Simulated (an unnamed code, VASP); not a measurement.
# Te2Mo in two plane-wave programs, part 2 of 2

Wanted: the spread between two codes on one cell, functional and k mesh. The structure shown is the start of the unnamed-code relaxation below; VASP solves that cell, so the two are compared at the walk's first step.

VASP 6.6.1 and the unnamed code.

So far. Step 4 (Comparison): The forces differ by 15 meV/Å r.m.s., which is 39.2 % of the r.m.s. force of 0.037 eV/Å (both taken over all components). Where the cell holds vacuum, a pressure given here is an average over it and none of the material.

### 6. The unnamed code: relaxation, PBEsol

Level of this step: the unnamed code beside VASP: Kohn-Sham DFT, plane waves, PBEsol (unnamed code).

The two programs are compared at the cell with which this relaxation starts, whose forces are those of its first step.

The structure compared here is the start of the unnamed-code relaxation; VASP solves that cell, so the two are compared at the walk's first step.

The input, input.yaml:

```yaml
crystal:
  lattice:
    - [3.3862468046, 0.0, 0.0]
    - [-1.6931234023, 3.0232739756, 0.0]
    - [0.0, 0.0, 31.0]
  atoms:
    - { symbol: Mo, position: [0.3344143741, 0.6688287483, 0.3225806452] }
    - { symbol: Te, position: [0.6661261463, 0.3322522926, 0.3811939711] }
    - { symbol: Te, position: [0.6661261463, 0.3322522926, 0.2639673192] }
  periodic: [true, true, false]
kpoints:
  mp_grid: { grid: [9, 9, 1] }
hamiltonian:
  xc: pbesol
  pseudopotentials: { kind: paw, paw: { folder: soft_1 }, xc_functional: pbe }
scf:
  occupations: { method: gaussian, width: 0.02 }
output:
  forces: true
  stress: true
  eigenvalues: true
relax:
  adjacent_minimum: "off"
  f_tol: 0.001
  max_steps: 60
```

Started as:

```
$ dft run input.yaml --threads 4 --pin off --max-ram 16384MiB --backend cpu --events-out ev --progress --plain --runs-dir out
```

Numbers of over 12 decimals in the logs are rounded to 6 here.

The program printed:

```text
[...]
Crystal: 3 atoms, lattice volume = 317.364 Å³
Basis set: ecut = 420 eV, 6189 PW (Γ), exchange–correlation on 48×48×432 points (8 copies of the dense FFT grid, shifted against one another)
Bands: 28, of which v1, the nominal top of the filled ones, is band 23 counted from 1 (22 counted from 0)
Symmetry: 4 space group operations
[...]
--- Relaxed structure (5 steps of the walk, 3 accepted, 0 SCFs on fresh bases) ---
  F+E_penalty+E_count = -18701.45558395 eV   max|allowed force component| = 3.113e-5 eV/Å
  cell:  # Å, volume = 317.3641 Å³
    - [3.3862468046, 0.0, 0.0]
    - [-1.6931234023, 3.0232739756, 0.0]
    - [0.0, 0.0, 31.0]
  atoms:
    - { symbol: Mo, position: [0.334954, 0.669908, 0.322581] }
    - { symbol: Te, position: [0.665856, 0.331713, 0.381415] }
    - { symbol: Te, position: [0.665856, 0.331713, 0.263746] }
[key lines of the parts left out:]
SCF converged after 5 iterations
Free energy (F): -18701.455584 eV
Fermi energy:    -4.169878 eV
P = ½ c Tr σ = 1.8573 N/m
```

Elapsed: 30 s, on 4 threads of Arm Neoverse V1, shared host; peak memory 0.69 GiB.

### 7. VASP: single point, PBEsol, start cell, pair 2

The same cell, functional, mesh and smearing now go to VASP, with its own data sets.

The input, INCAR:

```
SYSTEM = Te2Mo
PREC = Accurate
ENCUT = 400
EDIFF = 1E-06
NELM = 120
ISMEAR = 0
SIGMA = 0.02
LREAL = .FALSE.
ALGO = Normal
GGA = PS
NBANDS = 19
LASPH = .TRUE.
LORBIT = 11
LWAVE = .FALSE.
LCHARG = .FALSE.
ISIF = 2
LDIPOL = .TRUE.
IDIPOL = 3
DIPOL = 0.5 0.5 0.323
LVHAR = .TRUE.
GGA_COMPAT = .FALSE.
EFERMI = MIDGAP
NELMDL = -8
KPAR = 2
```

The input, POSCAR:

```
Te2Mo
1.0
    3.3862468046      0.0000000000      0.0000000000
   -1.6931234023      3.0232739756      0.0000000000
    0.0000000000      0.0000000000     31.0000000000
Mo Te
1 2
Direct
    0.3344144488      0.6688288975      0.3225806452
    0.6661261944      0.3322523887      0.3811939677
    0.6661261944      0.3322523887      0.2639673226
```

The input, KPOINTS:

```
Automatic mesh
0
Gamma
9 9 1
0 0 0
```

The projector-augmented-wave data sets are Mo_sv and Te (PBE family, release 64).

Started as:

```
$ mpirun -np 2 vasp_std
```

The program printed:

```text
[banner, memory and clock lines left out]
running    2 mpi-ranks, on    1 nodes
[...]
[... a notice as in an earlier step ...]

 LDA part: xc-table for (Slater+PW92), standard interpolation
 POSCAR, INCAR and KPOINTS ok, starting setup
[...]
entering main loop
       N       E                     dE             d eps       ncg     rms          rms(c)
DAV:   1     0.120037091219E+03    0.12004E+03   -0.11064E+04  1342   0.809E+02
DAV:   2    -0.101007621865E+02   -0.13014E+03   -0.12762E+03  1322   0.180E+02
DAV:   3    -0.201398415118E+02   -0.10039E+02   -0.99596E+01  1356   0.445E+01
DAV:   4    -0.203364379625E+02   -0.19660E+00   -0.19606E+00  1388   0.637E+00
[...]
DAV:  25    -0.195817715791E+02   -0.17184E-05   -0.27945E-08   757   0.586E-04    0.263E-04
DAV:  26    -0.195817725798E+02   -0.10007E-05   -0.99050E-09   644   0.388E-04    0.307E-04
DAV:  27    -0.195817731296E+02   -0.54987E-06   -0.51760E-09   662   0.297E-04
   1 F= -.19581773E+02 E0= -.19581773E+02  d E =0.000000E+00
```

From OUTCAR (step 7):

```text
  Total        2.1535766      0.4238916      0.3753145      0.0000000      0.0000000      0.0000000
  in kB       10.8720915      2.1399694      1.8947336      0.0000000      0.0000000      0.0000000
  external PRESSURE =       4.9689315 kB  Pullay stress =       0.0000000 kB

 POSITION                                       TOTAL-FORCE (eV/Angst)
 -----------------------------------------------------------------------------------
      0.00000      2.02205     10.00000         0.000000      0.076696      0.000000
      1.69312      1.00449     11.81701        -0.000000     -0.038348      0.132077
      1.69312      1.00449      8.18299        -0.000000     -0.038348     -0.132077
 -----------------------------------------------------------------------------------
    total drift:                               -0.000000      0.000020      0.000030

  FREE ENERGIE OF THE ION-ELECTRON SYSTEM (eV)
  ---------------------------------------------------
  free  energy   TOTEN  =       -19.5817731296 eV

  energy  without entropy=      -19.5817731296  energy(sigma->0) =      -19.58177313

[... 1 part as in an earlier step ...]

[... 2 further parts left out ...]
[key lines of the parts left out:]
E-fermi :  -1.1731
```

The run ends at a pressure of 0.50 GPa, with forces up to 0.14 eV/Å.

### 8. Differences

What differs besides the data sets and the points named for the pairs above, as far as they apply: the data sets hold 46 valence electrons in the unnamed code (on its PAW soft_1 files) and 26 in VASP. Total energies have different zeros and are not compared.

Forces (eV/Å; atoms numbered as in POSCAR):

```csv
atom,"unnamed code x, y, z","VASP x, y, z"
Mo1,"0.000, 0.076, 0.000","0.000, 0.077, 0.000"
Te2,"0.000, -0.038, 0.099","0.000, -0.038, 0.132"
Te3,"0.000, -0.038, -0.099","0.000, -0.038, -0.132"
```

The forces differ by 15 meV/Å r.m.s., which is 22.1 % of the r.m.s. force of 0.070 eV/Å (both taken over all components). Where the cell holds vacuum, a pressure given here is an average over it and none of the material.

### 9. The unnamed code: relaxation, PBEsol

The two programs are compared at the cell with which this relaxation starts, whose forces are those of its first step.

The structure compared here is the start of the unnamed-code relaxation; VASP solves that cell, so the two are compared at the walk's first step.

input.yaml, the sections that differ from step 6:

```yaml
crystal:
  lattice:
    - [3.4909760873, 0.0, 0.0]
    - [-1.7454880436, 2.9325757565, 0.0]
    - [0.0, 0.0, 31.0]
  atoms:
    - { symbol: Mo, position: [0.3321974852, 0.6643949705, 0.3225806452] }
    - { symbol: Te, position: [0.6672345907, 0.3344691814, 0.381193912] }
    - { symbol: Te, position: [0.6672345907, 0.3344691814, 0.2639673784] }
  periodic: [true, true, false]
# kpoints, hamiltonian, scf, output, relax: as in step 6
```

Started as:

```
$ dft run input.yaml --threads 4 --pin off --max-ram 16384MiB --backend cpu --events-out ev --progress --plain --runs-dir out
```

The program printed:

```text
[...]
Crystal: 3 atoms, lattice volume = 317.364 Å³
Basis set: ecut = 420 eV, 6195 PW (Γ), exchange–correlation on 48×48×432 points (8 copies of the dense FFT grid, shifted against one another)
Bands: 28, of which v1, the nominal top of the filled ones, is band 23 counted from 1 (22 counted from 0)
Symmetry: 4 space group operations
[...]
F+E_penalty+E_count = -18701.45622444 eV   max|allowed force component| = 2.786e-5 eV/Å
  cell:  # Å, volume = 317.3641 Å³
    - [3.4909760873, -2.976040150790341e-11, 0.0]
    - [-1.745488043625, 2.932576, 0.0]
    - [0.0, 0.0, 31.0]
  atoms:
    - { symbol: Mo, position: [0.331584, 0.663169, 0.3225806452] }
    - { symbol: Te, position: [0.667541, 0.335082, 0.381414] }
    - { symbol: Te, position: [0.667541, 0.335082, 0.263747] }
[key lines of the parts left out:]
SCF converged after 5 iterations
Free energy (F): -18701.456224 eV
Fermi energy:    -4.221185 eV
P = ½ c Tr σ = 1.8555 N/m
```

Run time: 31 s. Hardware: 4 threads of Arm Neoverse V1, shared host; peak memory 0.69 GiB.

### 10. VASP: single point, PBEsol, start cell, pair 3

The same cell, functional, mesh and smearing now go to VASP, with its own data sets.

INCAR is that of step 7.

The input, POSCAR:

```
Te2Mo
1.0
    3.4909760873      0.0000000000      0.0000000000
   -1.7454880436      2.9325757565      0.0000000000
    0.0000000000      0.0000000000     31.0000000000
Mo Te
1 2
Direct
    0.3321975563      0.6643951126      0.3225806452
    0.6672345544      0.3344691089      0.3811939033
    0.6672345544      0.3344691089      0.2639673872
```

KPOINTS is that of step 7.

Started as:

```
$ mpirun -np 2 vasp_std
```

The program printed:

```text
[... set-up lines as in an earlier step ...]
 entering main loop
       N       E                     dE             d eps       ncg     rms          rms(c)
DAV:   1     0.117877042466E+03    0.11788E+03   -0.11137E+04  1350   0.812E+02
DAV:   2    -0.105856344187E+02   -0.12846E+03   -0.12555E+03  1306   0.179E+02
DAV:   3    -0.201520301911E+02   -0.95664E+01   -0.94942E+01  1387   0.437E+01
DAV:   4    -0.203370454613E+02   -0.18502E+00   -0.18448E+00  1339   0.632E+00
[...]
DAV:  25    -0.195823275956E+02   -0.16025E-05   -0.26641E-08   722   0.601E-04    0.300E-04
DAV:  26    -0.195823286831E+02   -0.10875E-05   -0.12765E-08   664   0.452E-04    0.355E-04
DAV:  27    -0.195823291726E+02   -0.48944E-06   -0.32672E-09   643   0.241E-04
   1 F= -.19582329E+02 E0= -.19582329E+02  d E =0.000000E+00
```

From OUTCAR (step 10):

```text
  Total        0.4769849      2.0966745      0.3740922      0.0000000      0.0000000      0.0000000
  in kB        2.4080050     10.5848273      1.8885626      0.0000000      0.0000000      0.0000000
  external PRESSURE =       4.9604650 kB  Pullay stress =       0.0000000 kB

 POSITION                                       TOTAL-FORCE (eV/Angst)
 -----------------------------------------------------------------------------------
      0.00000      1.94839     10.00000        -0.000000     -0.086509      0.000000
      1.74549      0.98086     11.81701         0.000000      0.043254      0.131663
      1.74549      0.98086      8.18299         0.000000      0.043254     -0.131663
 -----------------------------------------------------------------------------------
    total drift:                                0.000000      0.000016      0.000028

  FREE ENERGIE OF THE ION-ELECTRON SYSTEM (eV)
  ---------------------------------------------------
  free  energy   TOTEN  =       -19.5823291726 eV

  energy  without entropy=      -19.5823291726  energy(sigma->0) =      -19.58232917

[... 1 part as in an earlier step ...]

[... 2 further parts left out ...]
[key lines of the parts left out:]
E-fermi :  -1.2250
```

The run ends at a pressure of 0.50 GPa, with forces up to 0.14 eV/Å.

### 11. Comparison

What differs besides the data sets and the points named for the pairs above, as far as they apply: the data sets hold 46 valence electrons in the unnamed code (on its PAW soft_1 files) and 26 in VASP. Total energies have different zeros and are not compared.

Forces (eV/Å; atoms numbered as in POSCAR):

```
atom       unnamed x, y, z          VASP x, y, z
 Mo1  0.000, -0.086, 0.000  0.000, -0.087, 0.000
 Te2   0.000, 0.043, 0.099   0.000, 0.043, 0.132
 Te3  0.000, 0.043, -0.099  0.000, 0.043, -0.132
```

The forces differ by 15 meV/Å r.m.s., which is 21.5 % of the r.m.s. force of 0.071 eV/Å (both taken over all components). Where the cell holds vacuum, a pressure given here is an average over it and none of the material.

### 12. Outcome

| Item | Value |
| --- | --- |
| r.m.s. force difference (single point, PBEsol, start cell, pair 1) | 15 meV/Å |
| r.m.s. force difference (single point, PBEsol, start cell, pair 2) | 15 meV/Å |
| r.m.s. force difference (single point, PBEsol, start cell, pair 3) | 15 meV/Å |

The r.m.s. force difference is 15 meV/Å (single point, PBEsol, start cell, pair 2), beyond the 12 meV/Å picked in this series as the mark of a large difference. The data sets hold unlike numbers of valence electrons (46 in the unnamed code and 26 in VASP), so part of the differences may come from the potentials. Single point, PBEsol, start cell, pair 1, VASP with the data sets Mo and Te_sv_GW and a cutoff of 520 eV: r.m.s. force difference goes from 15 to 19 meV/Å. What causes the difference of the single point, PBEsol, start cell, pair 2 pair stays open here. What causes the difference of the single point, PBEsol, start cell, pair 3 pair stays open here. 13 further pairs of this series are not shown here. How closely two codes agree says nothing of how well the functional describes the real material.

[Lines on the potential files, build, host, timing and source positions are cut from VASP's logs without a mark.]

[Logs are printed without paths, hosts, clocks, repeated set-up lines and the standing remarks that a program may print on its own settings, such as how far it seeks lower states.]

[Hosts, paths, dates, database ids (printed as entryN), source tags and the programs' standing remarks are cut or masked in the printed files.]

[VASP runs that did not converge can be left out without a line of their own.]
